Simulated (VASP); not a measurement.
Method: PBE GGA, VASP's PBE PAW potentials (set 64) (plane waves; VASP 6.6.1).

The input files of a VASP run:

### KPOINTS
```
kpoints
0
gamma
 1 1 1
```

**POSCAR**
```
Mo27Se54
44.3917680
  0.1121702625   0.0647615406   0.4999999960
 -0.1121702625   0.0647615406   0.4999999960
  0.0000000000  -0.1295230812   0.4999999960
Mo Se
27 54
Cartesian
  0.0000000000  -0.0000000000   0.3334053112
  0.0000000000  -0.0431744467   0.5000723098
  0.0000000000  -0.0863487640   0.6667388085
 -0.0373901623   0.0215872234   0.5000723098
 -0.0373901623  -0.0215872234   0.6667393085
 -0.0373901623  -0.0647615406   0.8334058072
 -0.0747802124   0.0431743820   0.6667388085
 -0.0747802124  -0.0000000648   0.8334058072
 -0.0747802124  -0.0431743820   1.0000723059
  0.0373901623   0.0215872234   0.5000723098
  0.0373901623  -0.0215872234   0.6667393085
  0.0373901623  -0.0647615406   0.8334058072
  0.0000000000   0.0431744467   0.6667393085
  0.0000000000  -0.0000000000   0.8334063072
  0.0000000000  -0.0431743172   1.0000728059
 -0.0373900501   0.0647616053   0.8334058072
 -0.0373900501   0.0215871586   1.0000728059
 -0.0373900501  -0.0215871586   1.1667393046
  0.0747802124   0.0431743820   0.6667388085
  0.0747802124  -0.0000000648   0.8334058072
  0.0747802124  -0.0431743820   1.0000723059
  0.0373900501   0.0647616053   0.8334058072
  0.0373900501   0.0215871586   1.0000728059
  0.0373900501  -0.0215871586   1.1667393046
 -0.0000000000   0.0863487640   1.0000723059
 -0.0000000000   0.0431743172   1.1667393046
 -0.0000000000  -0.0000000000   1.3334058032
  0.0000000000  -0.0000000000   0.2040573419
 -0.0000000000  -0.0000000000   0.1293713415
  0.0000000000  -0.0431743172   0.3707238406
 -0.0000000000  -0.0431744467   0.2960383402
  0.0000000000  -0.0863487640   0.5373908392
 -0.0000000000  -0.0863487640   0.4627048389
 -0.0373900501   0.0215871586   0.3707238406
 -0.0373901623   0.0215872234   0.2960383402
 -0.0373900501  -0.0215871586   0.5373903392
 -0.0373901623  -0.0215872234   0.4627053389
 -0.0373900501  -0.0647616054   0.7040573379
 -0.0373901623  -0.0647615406   0.6293718376
 -0.0747802124   0.0431743820   0.5373908392
 -0.0747802124   0.0431743820   0.4627048389
 -0.0747802124   0.0000000648   0.7040573379
 -0.0747802124  -0.0000000648   0.6293718376
 -0.0747802124  -0.0431743820   0.8707243366
 -0.0747802124  -0.0431743820   0.7960383362
  0.0373900501   0.0215871586   0.3707238406
  0.0373901623   0.0215872234   0.2960383402
  0.0373900501  -0.0215871586   0.5373903392
  0.0373901623  -0.0215872234   0.4627053389
  0.0373900501  -0.0647616054   0.7040573379
  0.0373901623  -0.0647615406   0.6293718376
  0.0000000000   0.0431743172   0.5373903392
 -0.0000000000   0.0431744467   0.4627053389
  0.0000000000  -0.0000000000   0.7040568379
 -0.0000000000  -0.0000000000   0.6293723376
  0.0000000000  -0.0431744467   0.8707238366
 -0.0000000000  -0.0431743172   0.7960388362
 -0.0373901623   0.0647615406   0.7040573379
 -0.0373900501   0.0647616053   0.6293718376
 -0.0373901623   0.0215872234   0.8707238366
 -0.0373900501   0.0215871586   0.7960388362
 -0.0373901623  -0.0215872234   1.0373908353
 -0.0373900501  -0.0215871586   0.9627053349
  0.0747802124   0.0431743820   0.5373908392
  0.0747802124   0.0431743820   0.4627048389
  0.0747802124   0.0000000648   0.7040573379
  0.0747802124  -0.0000000648   0.6293718376
  0.0747802124  -0.0431743820   0.8707243366
  0.0747802124  -0.0431743820   0.7960383362
  0.0373901623   0.0647615406   0.7040573379
  0.0373900501   0.0647616053   0.6293718376
  0.0373901623   0.0215872234   0.8707238366
  0.0373900501   0.0215871586   0.7960388362
  0.0373901623  -0.0215872234   1.0373908353
  0.0373900501  -0.0215871586   0.9627053349
 -0.0000000000   0.0863487640   0.8707243366
 -0.0000000000   0.0863487640   0.7960383362
 -0.0000000000   0.0431744467   1.0373908353
 -0.0000000000   0.0431743172   0.9627053349
 -0.0000000000  -0.0000000000   1.2040578340
 -0.0000000000  -0.0000000000   1.1293718336
```

**INCAR**
```
SIGMA=0.05   ! width (eV)
PREC=Normal
LCHARG=.FALSE.
GGA=PE
LREAL=Auto
LMAXMIX=4
LASPH=.TRUE.   ! aspherical one-centre terms
SYSTEM=Mo27Se54
ISMEAR=0
LWAVE=.FALSE.
EDIFF=1E-6   ! SCF stop (eV)
LVHAR=.TRUE.
ALGO=Fast   ! Davidson, then RMM-DIIS
SYMPREC=1E-4
NELM=100   ! most electronic steps
ENCUT=400   ! plane-wave cut-off (eV)
LORBIT=11   ! lm-projected
NELMIN=4
```

POTCAR, in this order: Mo Se (PBE.64 set). Program: vasp_gam. Read from the step before: WAVECAR.

The run wrote:

**OSZICAR**
```
       N       E                     dE             d eps       ncg     rms          rms(c)
DAV:   1    -0.541235077687E+03   -0.54124E+03   -0.53576E-05   760   0.942E-03    0.141E-02
RMM:   2    -0.541235074600E+03    0.30871E-05   -0.78545E-05   625   0.819E-03    0.115E-02
RMM:   3    -0.541235072179E+03    0.24210E-05   -0.68808E-06   578   0.438E-03    0.360E-03
RMM:   4    -0.541235072272E+03   -0.93143E-07   -0.34675E-06   501   0.175E-03
   1 F= -.54123507E+03 E0= -.54123507E+03  d E =-.176453E-10
```

OUTCAR:
```
------------------------ aborting loop because EDIFF is reached ----------------------------------------
  FORCE on cell =-STRESS in cart. coord.  units (eV):
  Direction    XX          YY          ZZ          XY          YZ          ZX
  --------------------------------------------------------------------------------------
  Total        4.5741085      4.5741098      2.7022035      0.0000000     -0.0000000      0.0000000
  in kB        3.8440901      3.8440912      2.2709373      0.0000000     -0.0000000      0.0000000
  external PRESSURE =       3.3197062 kB  Pullay stress =       0.0000000 kB
  volume of cell :     1906.44
      direct lattice vectors                 reciprocal lattice vectors
     4.979436268  2.874879285 22.195883824     0.100412973  0.057973449  0.015017800
    -4.979436268  2.874879285 22.195883824    -0.100412973  0.057973449  0.015017800
     0.000000000 -5.749758570 22.195883824     0.000000000 -0.115946897  0.015017800
  FREE ENERGIE OF THE ION-ELECTRON SYSTEM (eV)
  ---------------------------------------------------
  free  energy   TOTEN  =      -541.2350722717 eV

  energy  without entropy=     -541.2350722717  energy(sigma->0) =     -541.23507227

 total charge

# of ion       s       p       d       tot
------------------------------------------
    1        0.383   0.506   4.388   5.277
    2        0.383   0.506   4.388   5.277
    3        0.383   0.506   4.388   5.277
    4        0.383   0.506   4.388   5.277
    5        0.383   0.506   4.388   5.277
    6        0.383   0.506   4.388   5.277
    7        0.383   0.506   4.388   5.277
    8        0.383   0.506   4.388   5.277
    9        0.383   0.506   4.388   5.277
   10        0.383   0.506   4.388   5.277
   11        0.383   0.506   4.388   5.277
   12        0.383   0.506   4.388   5.277
   13        0.383   0.506   4.388   5.277
   14        0.383   0.506   4.388   5.277
   15        0.383   0.506   4.388   5.277
   16        0.383   0.506   4.388   5.277
   17        0.383   0.506   4.388   5.277
   18        0.383   0.506   4.388   5.277
   19        0.383   0.506   4.388   5.277
   20        0.383   0.506   4.388   5.277
   21        0.383   0.506   4.388   5.277
   22        0.383   0.506   4.388   5.277
   23        0.383   0.506   4.388   5.277
   24        0.383   0.506   4.388   5.277
   25        0.383   0.506   4.388   5.277
   26        0.383   0.506   4.388   5.277
   27        0.383   0.506   4.388   5.277
   28        1.478   2.319   0.059   3.857
   29        1.479   2.318   0.059   3.856
   30        1.478   2.319   0.059   3.857
   31        1.479   2.318   0.059   3.856
   32        1.478   2.319   0.059   3.857
   33        1.479   2.318   0.059   3.856
   34        1.478   2.319   0.059   3.857
   35        1.479   2.318   0.059   3.856
   36        1.478   2.319   0.059   3.857
   37        1.479   2.318   0.059   3.856
   38        1.478   2.319   0.059   3.857
   39        1.479   2.318   0.059   3.856
   40        1.478   2.319   0.059   3.857
   41        1.479   2.318   0.059   3.856
   42        1.478   2.319   0.059   3.857
   43        1.479   2.318   0.059   3.856
   44        1.478   2.319   0.059   3.857
   45        1.479   2.318   0.059   3.856
   46        1.478   2.319   0.059   3.857
   47        1.479   2.318   0.059   3.856
   48        1.478   2.319   0.059   3.857
   49        1.479   2.318   0.059   3.856
   50        1.478   2.319   0.059   3.857
   51        1.479   2.318   0.059   3.856
   52        1.478   2.319   0.059   3.857
   53        1.479   2.318   0.059   3.856
   54        1.478   2.319   0.059   3.857
   55        1.479   2.318   0.059   3.856
   56        1.478   2.319   0.059   3.857
   57        1.479   2.318   0.059   3.856
   58        1.478   2.319   0.059   3.857
   59        1.479   2.318   0.059   3.856
   60        1.478   2.319   0.059   3.857
   61        1.479   2.318   0.059   3.856
   62        1.478   2.319   0.059   3.857
   63        1.479   2.318   0.059   3.856
   64        1.478   2.319   0.059   3.857
   65        1.479   2.318   0.059   3.856
   66        1.478   2.319   0.059   3.857
   67        1.479   2.318   0.059   3.856
   68        1.478   2.319   0.059   3.857
   69        1.479   2.318   0.059   3.856
   70        1.478   2.319   0.059   3.857
   71        1.479   2.318   0.059   3.856
   72        1.478   2.319   0.059   3.857
   73        1.479   2.318   0.059   3.856
   74        1.478   2.319   0.059   3.857
   75        1.479   2.318   0.059   3.856
   76        1.478   2.319   0.059   3.857
   77        1.479   2.318   0.059   3.856
   78        1.478   2.319   0.059   3.857
   79        1.479   2.318   0.059   3.856
   80        1.478   2.319   0.059   3.857
   81        1.479   2.318   0.059   3.856
--------------------------------------------------
tot         90.184 138.872 121.658 350.714
```
(Selected blocks of OUTCAR.)

The supercell is sampled at Γ alone, which is coarse: total energies, pressure and levels can be off, energies of defects by several tenths of an eV.

The cell is a supercell, built from a database entry that may be metastable or hypothetical.
